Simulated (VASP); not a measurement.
# SiPbCl2 in VASP: a series of runs

The runs below take SiPbCl2 through single point, with PBE+D3(BJ).

Everything below comes from runs of VASP 6.6.1. Logs are shortened: lines on timing, memory, paths and dates and some standing lists are left out, and cuts for length are marked.

**1. The structure**

The cell holds a slab with vacuum, 4 atoms: a = 4.580 Å, b = 4.580 Å, c = 34.733 Å, α = 90.00°, β = 90.00°, γ = 120.00°.

The cell was built by a generator and needn't be a form met in nature.

**2. Single point, PBE+D3(BJ)**

File INCAR:

```
SYSTEM = SiPbCl2
PREC = Accurate
ENCUT = 520
EDIFF = 1E-7
ISMEAR = 0
SIGMA = 0.1
LREAL = .FALSE.
LASPH = .TRUE.
NELM = 100
ALGO = Normal
ISIF = 2
LWAVE = .FALSE.
LCHARG = .TRUE.
LDIPOL = .TRUE.
IDIPOL = 3
DIPOL = 0.5 0.5 0.458
GGA = PE
IVDW = 12
LELF = .TRUE.
LVHAR = .TRUE.
LVACPOTAV = .TRUE.
NBANDS = 24
```

File KPOINTS:

```
Automatic mesh
0
G
  6 6 1
  0 0 0
```

File POSCAR:

```
SiPbCl2
1.0
    4.5795631410      0.0000000000      0.0000000000
   -2.2897815705      3.9660180183      0.0000000000
    0.0000000000      0.0000000000     34.7333333376
Si Pb Cl
1 1 2
Direct
    0.3333333333      0.6666666667      0.4706843264
    0.6666666667      0.3333333333      0.4505580165
    0.3333333333      0.6666666667      0.5310929479
    0.6666666667      0.3333333333      0.3801982982
```

Potentials or basis: VASP PAW PBE potentials, release 64 (Si, Pb_d, Cl).

Run with:

```
$ cat potpaw_PBE.64/Si/POTCAR potpaw_PBE.64/Pb_d/POTCAR potpaw_PBE.64/Cl/POTCAR > POTCAR
$ mpirun -np 1 vasp_std > vasp.out
```

OUTCAR:

```text
SYSTEM = SiPbCl2
   PREC = Accurate
   ENCUT = 520
   EDIFF = 1E-7
   ISMEAR = 0
   LREAL = .FALSE.
   LASPH = .TRUE.
   NELM = 100
   ISIF = 2
   GGA = PE
   IVDW = 12
 IVDW          = 12

 ion  position               nearest neighbor table
   1  0.333  0.667  0.471-   3 2.10   2 2.73   2 2.73   2 2.73
   2  0.667  0.333  0.451-   4 2.44   1 2.73   1 2.73   1 2.73
   3  0.333  0.667  0.531-   1 2.10
   4  0.667  0.333  0.380-   2 2.44

  LATTYP: Found a hexagonal cell.
 ALAT       =     4.5795631410
 C/A-ratio  =     7.5844206681

  Lattice vectors:

 A1 = (   4.5795631410,   0.0000000000,   0.0000000000)
 A2 = (  -2.2897815705,   3.9660180183,   0.0000000000)
 A3 = (   0.0000000000,   0.0000000000,  34.7333333376)

Analysis of symmetry for initial positions (statically):
=====================================================================
 Subroutine PRICEL returns:
 Original cell was already a primitive cell.

 Routine SETGRP: Setting up the symmetry group for a
 hexagonal supercell.

 Subroutine GETGRP returns: Found  6 space group operations
 (whereof  6 operations were pure point group operations)
 out of a pool of 24 trial point group operations.

The static configuration has the point symmetry C_3v.

Analysis of symmetry for dynamics (positions and initial velocities):
=====================================================================
 Subroutine PRICEL returns:
 Original cell was already a primitive cell.

 Routine SETGRP: Setting up the symmetry group for a
 hexagonal supercell.

 Subroutine GETGRP returns: Found  6 space group operations
 (whereof  6 operations were pure point group operations)
 out of a pool of 24 trial point group operations.

The dynamic configuration has the point symmetry C_3v.

 Subroutine INISYM returns: Found  6 space group operations
 (whereof  6 operations are pure point group operations),
 and found     1 'primitive' translations

----------------------------------------------------------------------------------------

                                     Primitive cell

  volume of cell :     630.8487

  direct lattice vectors                    reciprocal lattice vectors
     4.579563141  0.000000000  0.000000000     0.218361440  0.126071036  0.000000000
    -2.289781571  3.966018018  0.000000000     0.000000000  0.252142072  0.000000000
     0.000000000  0.000000000 34.733333338     0.000000000  0.000000000  0.028790787

  length of vectors
     4.579563141  4.579563141 34.733333338     0.252142072  0.252142072  0.028790787

  position of ions in fractional coordinates (direct lattice)
     0.333333333  0.666666667  0.470684326
     0.666666667  0.333333333  0.450558016
     0.333333333  0.666666667  0.531092948
     0.666666667  0.333333333  0.380198298

  ion indices of the primitive-cell ions
   primitive index   ion index
                 1           1
                 2           2
                 3           3
                 4           4

----------------------------------------------------------------------------------------

 KPOINTS: Automatic mesh

Automatic generation of k-mesh.
 Grid dimensions read from file:
 generate k-points for:    6    6    1

 Generating k-lattice:

  Cartesian coordinates                     Fractional coordinates (reciprocal lattice)
     0.036393573  0.021011839  0.000000000     0.166666667  0.000000000  0.000000000
     0.000000000  0.042023679  0.000000000     0.000000000  0.166666667  0.000000000
     0.000000000  0.000000000  0.028790787     0.000000000  0.000000000  1.000000000

  Length of vectors
     0.042023679  0.042023679  0.028790787

  Shift w.r.t. Gamma in fractional coordinates (k-lattice)
     0.000000000  0.000000000  0.000000000

 Subroutine IBZKPT returns following result:
 ===========================================

 Found      7 irreducible k-points:

 Following reciprocal coordinates:
            Coordinates               Weight
  0.000000  0.000000  0.000000      1.000000
  0.166667  0.000000  0.000000      6.000000
  0.333333  0.000000  0.000000      6.000000
  0.500000 -0.000000  0.000000      3.000000
  0.166667  0.166667  0.000000      6.000000
  0.333333  0.166667  0.000000     12.000000
  0.333333  0.333333  0.000000      2.000000
   k-points           NKPTS =      7   k-points in BZ     NKDIM =      7   number of bands    NBANDS=     24
   number of dos      NEDOS =    301   number of ions     NIONS =      4
   total plane-waves  NPLWV = 349920
   dimension x,y,z NGX =    36 NGY =   36 NGZ =  270
   dimension x,y,z NGXF=    72 NGYF=   72 NGZF=  540
   ions per type =               1   1   2
   NGX,Y,Z   is equivalent  to a cutoff of  13.07, 13.07, 12.92 a.u.
   NGXF,Y,Z  is equivalent  to a cutoff of  26.14, 26.14, 25.85 a.u.
 SYSTEM =  SiPbCl2
   PREC   = accura    normal or accurate (medium, high low for compatibility)
   ISTART =      0    job   : 0-new  1-cont  2-samecut
   ICHARG =      2    charge: 1-file 2-atom 10-const
   ISPIN  =      1    spin polarized calculation?
   LNONCOLLINEAR =      F non collinear calculations
   LSORBIT =      F    spin-orbit coupling
   LASPH  =      T    aspherical Exc in radial PAW
   ENCUT  =  520.0 eV  38.22 Ry    6.18 a.u.   8.51  8.51 64.58*2*pi/ulx,y,z
   NELM   =    100;   NELMIN=  2; NELMDL= -5     # of ELM steps
   EDIFF  = 0.1E-06   stopping-criterion for ELM
   LREAL  =      F    real-space projection
   EDIFFG = 0.1E-05   stopping-criterion for IOM
   NSW    =      0    number of steps for IOM
   IBRION =     -1    ionic relax: 0-MD 1-quasi-New 2-CG
   NFREE  =      0    steps in history (QN), initial steepest desc. (CG)
   ISIF   =      2    stress and relaxation
   ISYM   =      2    0-nonsym 1-usesym 2-fastsym
   POTIM  = 0.5000    time-step for ionic-motion
   TEBEG  =    0.0;   TEEND  =   0.0 temperature during run
   PSTRESS=    0.0 pullay stress
   NELECT =      32.0000    total number of electrons
   NUPDOWN=      -1.0000    fix difference up-down
   EMIN   =  10.00;   EMAX   =-10.00  energy-range for DOS
   EFERMI =   0.00;   METHOD = LEGACY
   ISMEAR =     0;   SIGMA  =   0.10  broadening in eV -4-tet -1-fermi 0-gaus
   EFERMI_NEDOS =   21; number of points for ismear=-14 and -15
   IALGO  =     38    algorithm
   IMIX   =      4    mixing-type and parameters
     AMIX     =   0.40;   BMIX     =  1.00
     AMIX_MAG =   1.60;   BMIX_MAG =  1.00
  volume/ion in A,a.u.               =     157.71      1064.29
  Fermi-wavevector in a.u.,A,eV,Ry     =   0.606015  1.145202  4.996790  0.367254
  Thomas-Fermi vector in A             =   1.659952
   LORBIT       =      0    0 simple, 1 ext, 2 COOP (PROOUT), +10 PAW based schemes
   GGA     = PE    functional components
   LHFCALC =     F    Hartree Fock is set to
   AEXX    =    0.0000 exact exchange contribution
   IVDW    =    12    specifies the selected vdW correction
   LEPSILON=     F    determine dielectric tensor
   LRPA    =     F    only Hartree local field effects (RPA)
 non-spin polarized calculation
 Gauss-broadening in eV      SIGMA  =   0.10
  energy-cutoff  :      520.00
  volume of cell :      630.85
 maximum number of plane-waves:     17115
 NGX is ok and might be reduce to    36
   NGX = 17   NGY = 17   NGZ =129

 dipolmoment           0.000000      0.000000      0.000001 electrons x Angstroem

 number of electron      31.9999998 magnetization

 dipolmoment           0.000000      0.000000     -0.165219 electrons x Angstroem

 Free energy of the ion-electron system (eV)
  ---------------------------------------------------
  ext. energy  EPLUGINS =         0.00000000
  ---------------------------------------------------
  free energy    TOTEN  =       -14.23112168 eV

  energy without entropy =      -14.22798479  energy(sigma->0) =      -14.22955324

 E-fermi :  -4.5046     XC(G=0):  -1.8950

 val. band max:       -4.5045780097   @ k =   0.0000   0.0000   0.0000
 cond. band min:      -3.4032520436   @ k =   0.5000  -0.0000   0.0000
 fundamental gap:      1.1013259661
 Fermi energy:        -4.5045648436

 k-point     1 :       0.0000    0.0000    0.0000
  band No.  band energies     occupation
      1     -21.3287      2.00000
      2     -21.1217      2.00000
      3     -21.1217      2.00000
      4     -21.0478      2.00000
      5     -21.0478      2.00000
      6     -20.4577      2.00000
[... 16 lines left out ...]
     23       1.0439      0.00000
     24       1.6233      0.00000

 k-point     2 :       0.1667    0.0000    0.0000
  band No.  band energies     occupation
      1     -21.3245      2.00000
      2     -21.1295      2.00000
      3     -21.1150      2.00000
      4     -21.0516      2.00000
      5     -21.0475      2.00000
      6     -20.4379      2.00000
[... 16 lines left out ...]
     23       1.2385      0.00000
     24       1.7056      0.00000

 k-point     3 :       0.3333    0.0000    0.0000
  band No.  band energies     occupation
      1     -21.3161      2.00000
      2     -21.1453      2.00000
      3     -21.1023      2.00000
      4     -21.0580      2.00000
      5     -21.0464      2.00000
      6     -20.3997      2.00000
[... 16 lines left out ...]
     23       2.0008      0.00000
     24       2.2362      0.00000

 k-point     4 :       0.5000   -0.0000    0.0000
  band No.  band energies     occupation
      1     -21.3120      2.00000
      2     -21.1531      2.00000
      3     -21.0965      2.00000
      4     -21.0607      2.00000
      5     -21.0453      2.00000
      6     -20.3811      2.00000
[... 16 lines left out ...]
     23       2.7280      0.00000
     24       2.9662      0.00000

 k-point     5 :       0.1667    0.1667    0.0000
  band No.  band energies     occupation
      1     -21.3181      2.00000
      2     -21.1402      2.00000
      3     -21.1067      2.00000
      4     -21.0557      2.00000
      5     -21.0476      2.00000
      6     -20.4091      2.00000
[... 16 lines left out ...]
     23       1.7671      0.00000
     24       2.2205      0.00000

 k-point     6 :       0.3333    0.1667    0.0000
  band No.  band energies     occupation
      1     -21.3115      2.00000
      2     -21.1504      2.00000
      3     -21.0998      2.00000
      4     -21.0583      2.00000
      5     -21.0477      2.00000
      6     -20.3811      2.00000
[... 16 lines left out ...]
     23       2.7333      0.00000
     24       2.9204      0.00000

 k-point     7 :       0.3333    0.3333    0.0000
  band No.  band energies     occupation
      1     -21.3088      2.00000
      2     -21.1513      2.00000
      3     -21.1006      2.00000
      4     -21.0549      2.00000
      5     -21.0517      2.00000
      6     -20.3720      2.00000
[... 16 lines left out ...]
     23       2.8849      0.00000
     24       3.0343      0.00000

------------------------ aborting loop because EDIFF is reached ----------------------------------------

 Edisp (eV)   -0.56510

 E8    (eV) :    -0.2497

  FORCE on cell =-STRESS in cart. coord.  units (eV):
  Direction    XX          YY          ZZ          XY          YZ          ZX
  --------------------------------------------------------------------------------------
  -------------------------------------------------------------------------------------
  Total      -0.04097    -0.04097    -0.15606    -0.00000     0.00000    -0.00000
  in kB      -0.10405    -0.10405    -0.39634    -0.00000     0.00000    -0.00000
  external pressure =       -0.20 kB  Pullay stress =        0.00 kB

 VOLUME and BASIS-vectors are now :
 -----------------------------------------------------------------------------
  energy-cutoff  :      520.00
  volume of cell :      630.85
      direct lattice vectors                 reciprocal lattice vectors
     4.579563141  0.000000000  0.000000000     0.218361440  0.126071036  0.000000000
    -2.289781571  3.966018018  0.000000000     0.000000000  0.252142072  0.000000000
     0.000000000  0.000000000 34.733333338     0.000000000  0.000000000  0.028790787

 POSITION                                       TOTAL-FORCE (eV/Angst)
 -----------------------------------------------------------------------------------
     -0.00000      2.64401     16.34844         0.000000     -0.000000      0.037370
      2.28978      1.32201     15.64938         0.000000      0.000000     -0.010801
     -0.00000      2.64401     18.44663        -0.000000      0.000000     -0.039997
      2.28978      1.32201     13.20555        -0.000000      0.000000      0.013429
 -----------------------------------------------------------------------------------
    total drift:                               -0.000000      0.000000      0.000486

  FREE ENERGIE OF THE ION-ELECTRON SYSTEM (eV)
  ---------------------------------------------------
  free  energy   TOTEN  =       -14.7962174368 eV

  energy  without entropy=      -14.7930805485  energy(sigma->0) =      -14.79464899

 vacuum level on the upper side and lower side of the slab         0.811         2.457
```

It took 6.5 min on 1 thread of AMD EPYC 7R43 (Zen 3), shared host; peak memory 0.7 GiB.

What came out:

| Item | Value |
| --- | --- |
| Free energy | -14.7962 eV |
| Largest force | 0.040 eV/Å |
| Band gap on the k mesh | none (metal or under the smearing width) |
| Dispersion energy per atom | -0.141 eV |
| Work function of the upper face | 5.32 eV |
| Work function of the lower face | 6.96 eV |

Forces in eV/Å, atoms in the order of the input:
```
Si   0.000  0.000  0.037
Pb   0.000  0.000 -0.011
Cl   0.000  0.000 -0.040
Cl   0.000  0.000  0.013
```

Levels at points of the mesh, in eV from the Fermi level:
```
           k point  band 12  band 13  band 14  band 15  band 16  band 17  band 18  band 19  band 20  band 21
(0.00, 0.00, 0.00)    -2.97    -1.60    -1.60    -0.68     0.00     0.00     1.89     3.35     3.35     4.76
(0.50, 0.00, 0.00)    -3.68    -2.46    -1.88    -1.82    -0.79     1.10     3.09     3.90     6.14     6.31
```

Spin-orbit coupling is left out, which matters for the levels of Pb.

**3. Single point, PBE+D3(BJ)**

This run uses another cell than the first one, of 122.03 Å³/atom, 0.774 times its volume.

File INCAR:

```
PREC = Accurate
ENCUT = 520
EDIFF = 1E-6
ISMEAR = 0
SIGMA = 0.1
LREAL = False
LASPH = True
NELM = 100
ALGO = Normal
ISIF = 2
LWAVE = False
LCHARG = False
LDIPOL = True
IDIPOL = 3
DIPOL = 0.5 0.5 0.497
GGA = PE
IVDW = 12
NBANDS = 24
```

File KPOINTS:

```
regular mesh
0
Gamma
  6 6 1
```

File POSCAR:

```
SiPbCl2
1.0
    4.1968100000      0.0000000000      0.0000000000
   -2.0984050000      3.6345440749      0.0000000000
    0.0000000000      0.0000000000     32.0000000000
Si Pb Cl
1 1 2
Direct
    0.3333333333      0.6666666667      0.5133854167
    0.6666666667      0.3333333333      0.4866145833
    0.3333333333      0.6666666667      0.5799479167
    0.6666666667      0.3333333333      0.4091145833
```

Potentials or basis: VASP PAW PBE potentials, release 64 (Si, Pb_d, Cl).

Run with:

```
$ cat potpaw_PBE.64/Si/POTCAR potpaw_PBE.64/Pb_d/POTCAR potpaw_PBE.64/Cl/POTCAR > POTCAR
$ mpirun -np 1 vasp_std > vasp.out
```

OUTCAR:

```text
PREC = Accurate
   ENCUT = 520
   EDIFF = 1E-6
   ISMEAR = 0
   LREAL = False
   LASPH = True
   NELM = 100
   ISIF = 2
   GGA = PE
   IVDW = 12
 IVDW          = 12

 ion  position               nearest neighbor table
   1  0.333  0.667  0.513-   3 2.13   2 2.57   2 2.57   2 2.57
   2  0.667  0.333  0.487-   4 2.48   1 2.57   1 2.57   1 2.57
   3  0.333  0.667  0.580-   1 2.13
   4  0.667  0.333  0.409-   2 2.48

  LATTYP: Found a hexagonal cell.
 ALAT       =     4.1968100000
 C/A-ratio  =     7.6248388657

  Lattice vectors:

 A1 = (   4.1968100000,   0.0000000000,   0.0000000000)
 A2 = (  -2.0984050000,   3.6345440749,   0.0000000000)
 A3 = (   0.0000000000,   0.0000000000,  32.0000000000)

Analysis of symmetry for initial positions (statically):
=====================================================================
 Subroutine PRICEL returns:
 Original cell was already a primitive cell.

 Routine SETGRP: Setting up the symmetry group for a
 hexagonal supercell.

 Subroutine GETGRP returns: Found  6 space group operations
 (whereof  6 operations were pure point group operations)
 out of a pool of 24 trial point group operations.

The static configuration has the point symmetry C_3v.
[... 158 lines left out ...]
 Fermi energy:        -3.5594449602

 k-point     1 :       0.0000    0.0000    0.0000
  band No.  band energies     occupation
      1     -20.9992      2.00000
      2     -20.8508      2.00000
      3     -20.8508      2.00000
      4     -20.7284      2.00000
      5     -20.7284      2.00000
      6     -19.9544      2.00000
[... 178 lines left out ...]
     23       3.8840      0.00000
     24       4.0351      0.00000

------------------------ aborting loop because EDIFF is reached ----------------------------------------

 vacuum level on the upper side and lower side of the slab       (xc-potential included)        -0.751         0.737

 Edisp (eV)   -0.67853

 E8    (eV) :    -0.3011

  FORCE on cell =-STRESS in cart. coord.  units (eV):
  Direction    XX          YY          ZZ          XY          YZ          ZX
  --------------------------------------------------------------------------------------
  -------------------------------------------------------------------------------------
  Total       3.72466     3.72466    -3.08225     0.00000     0.00000    -0.00000
  in kB      12.22583    12.22583   -10.11718     0.00000     0.00000    -0.00000
  external pressure =        4.78 kB  Pullay stress =        0.00 kB

 VOLUME and BASIS-vectors are now :
 -----------------------------------------------------------------------------
  energy-cutoff  :      520.00
  volume of cell :      488.11
      direct lattice vectors                 reciprocal lattice vectors
     4.196810000  0.000000000  0.000000000     0.238276215  0.137568837  0.000000000
    -2.098405000  3.634544075  0.000000000     0.000000000  0.275137673  0.000000000
     0.000000000  0.000000000 32.000000000     0.000000000  0.000000000  0.031250000

 POSITION                                       TOTAL-FORCE (eV/Angst)
 -----------------------------------------------------------------------------------
     -0.00000      2.42303     16.42833         0.000000      0.000000      0.778360
      2.09841      1.21151     15.57167        -0.000000      0.000000     -0.622885
     -0.00000      2.42303     18.55833        -0.000000      0.000000     -0.749348
      2.09841      1.21151     13.09167         0.000000     -0.000000      0.593873
 -----------------------------------------------------------------------------------
    total drift:                               -0.000000      0.000000      0.000692

  FREE ENERGIE OF THE ION-ELECTRON SYSTEM (eV)
  ---------------------------------------------------
  free  energy   TOTEN  =       -14.4632009813 eV

  energy  without entropy=      -14.4631212377  energy(sigma->0) =      -14.46316111

 vacuum level on the upper side and lower side of the slab         1.301         2.814
```

stdout:

```text
POSCAR found type information on POSCAR SiPbCl
 POSCAR found :  3 types and       4 ions
 scaLAPACK will be used
 LDA part: xc-table for (Slater+PW92), standard interpolation
 POSCAR, INCAR and KPOINTS ok, starting setup
 FFT: planning ... GRIDC
 FFT: planning ... GRID_SOFT
 FFT: planning ... GRID
 WAVECAR not read
 entering main loop
```

Run time: 3.7 min. Hardware: 1 thread of AMD EPYC 7R43 (Zen 3), shared host; peak memory 0.51 GiB.

Results:

```
Free energy                : -14.4632 eV
Largest force              : 0.778 eV/Å
Band gap on the k mesh     : 0.40 eV, direct
Dispersion energy per atom : -0.170 eV
```

Forces in eV/Å, atoms in the order of the input:
```
Si   0.000  0.000  0.778
Pb   0.000  0.000 -0.623
Cl   0.000  0.000 -0.749
Cl   0.000  0.000  0.594
```

Levels at points of the mesh, in eV from the valence-band top:
```
           k point  band 14  band 15  band 16  band 17  band 18  band 19
(0.00, 0.00, 0.00)    -1.70     0.00     0.00     0.40     1.01     3.49
(0.50, 0.00, 0.00)    -2.32    -2.11    -1.14     1.12     2.43     3.06
```

Caveat: spin-orbit coupling is left out, which as a rule narrows the gap of such compounds by several tenths of an eV.

[end of part 1 of 2]
